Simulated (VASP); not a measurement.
All values below come from r2SCAN meta-GGA, VASP's PBE PAW potentials (set 64) (plane waves; VASP).

VASP ran on this input.

**INCAR**
```
SYSTEM = Cd
PREC = Normal
ENCUT = 400
EDIFF = 1E-5
NELM = 100
ALGO = Normal
LREAL = .FALSE.
LASPH = .TRUE.
ISMEAR = 1
SIGMA = 0.1
METAGGA = R2SCAN
LMIXTAU = .TRUE.
LMAXMIX = 4
LWAVE = .FALSE.
LCHARG = .FALSE.
NELMIN = 4
IBRION = 2
ISIF = 2
NSW = 20
EDIFFG = -0.03
```

**KPOINTS**
```
Regular mesh
0
Gamma
16 16 7
```

**POSCAR**
```
Cd
1
    2.9911034226     0.0000000000     0.0000000000
   -1.4955517113     2.5903718493     0.0000000000
    0.0000000000     0.0000000000     5.6268654670
Cd
2
Direct
  0.6666670000   0.3333330000   0.7500000000
  0.3333330000   0.6666670000   0.2500000000
```

POTCAR, in this order: Cd (PBE.64 set). Program: vasp_std.

The run wrote:

### OSZICAR
```
       N       E                     dE             d eps       ncg     rms          rms(c)
DAV:   1     0.100032589380E+03    0.10003E+03   -0.11898E+04  3856   0.126E+03
DAV:   2    -0.443391138192E+02   -0.14437E+03   -0.14194E+03  3952   0.348E+02
DAV:   3    -0.473658421510E+02   -0.30267E+01   -0.30236E+01  4720   0.609E+01
DAV:   4    -0.473695822424E+02   -0.37401E-02   -0.37400E-02  4544   0.184E+00
DAV:   5    -0.473695956781E+02   -0.13436E-04   -0.13435E-04  4720   0.103E-01    0.475E+00
DAV:   6    -0.417991838889E+02    0.55704E+01   -0.47836E+00  3864   0.322E+01    0.646E+00
DAV:   7    -0.407878671713E+02    0.10113E+01   -0.11507E-01  4024   0.520E+00    0.476E+00
DAV:   8    -0.409023762890E+02   -0.11451E+00   -0.18629E-01  3904   0.522E+00    0.392E-01
DAV:   9    -0.398171214023E+02    0.10853E+01   -0.24961E-01  3904   0.499E+00    0.511E-01
DAV:  10    -0.401105267799E+02   -0.29341E+00   -0.80400E-02  3960   0.224E+00    0.297E-01
DAV:  11    -0.401318289962E+02   -0.21302E-01   -0.24532E-03  4728   0.404E-01    0.153E-01
DAV:  12    -0.401258135242E+02    0.60155E-02   -0.30600E-03  4296   0.436E-01    0.530E-01
DAV:  13    -0.401902451798E+02   -0.64432E-01   -0.30116E-02  3920   0.141E+00    0.241E-01
DAV:  14    -0.401910075074E+02   -0.76233E-03   -0.46322E-04  4504   0.201E-01    0.164E-01
DAV:  15    -0.401910111384E+02   -0.36310E-05   -0.40759E-06  3240   0.173E-02
   1 F= -.40191011E+02 E0= -.40190858E+02  d E =-.401910E+02
```

**OUTCAR**
```
------------------------ aborting loop because EDIFF is reached ----------------------------------------
  FORCE on cell =-STRESS in cart. coord.  units (eV):
  Direction    XX          YY          ZZ          XY          YZ          ZX
  --------------------------------------------------------------------------------------
  Total       -0.5599426     -0.5599428     -0.3404134      0.0000000      0.0000000      0.0000000
  in kB      -20.5775684    -20.5775732    -12.5099959      0.0000000      0.0000000      0.0000000
  external PRESSURE =     -17.8883792 kB  Pullay stress =       0.0000000 kB
  volume of cell :       43.60
      direct lattice vectors                 reciprocal lattice vectors
     2.991103423  0.000000000  0.000000000     0.334324782  0.193022481  0.000000000
    -1.495551711  2.590371849  0.000000000     0.000000000  0.386044961  0.000000000
     0.000000000  0.000000000  5.626865467     0.000000000  0.000000000  0.177718839
 POSITION                                       TOTAL-FORCE (eV/Angst)
 -----------------------------------------------------------------------------------
      1.49555      0.86346      4.22015        -0.000000     -0.000000      0.000000
     -0.00000      1.72692      1.40672         0.000000      0.000000      0.000000
 -----------------------------------------------------------------------------------
    total drift:                                0.000031     -0.000018      0.000095
  FREE ENERGIE OF THE ION-ELECTRON SYSTEM (eV)
  ---------------------------------------------------
  free  energy   TOTEN  =       -40.1910111384 eV

  energy  without entropy=      -40.1905503203  energy(sigma->0) =      -40.19085753

 reached required accuracy - stopping structural energy minimisation
```
(Selected blocks of OUTCAR.)

The compound is Cd in the hcp structure. The cell was held fixed in this run and is not at equilibrium at these settings: the negative pressure shows that it is under tension. The forces on the atoms vanish by symmetry alone, so the relaxation stops at its first step.
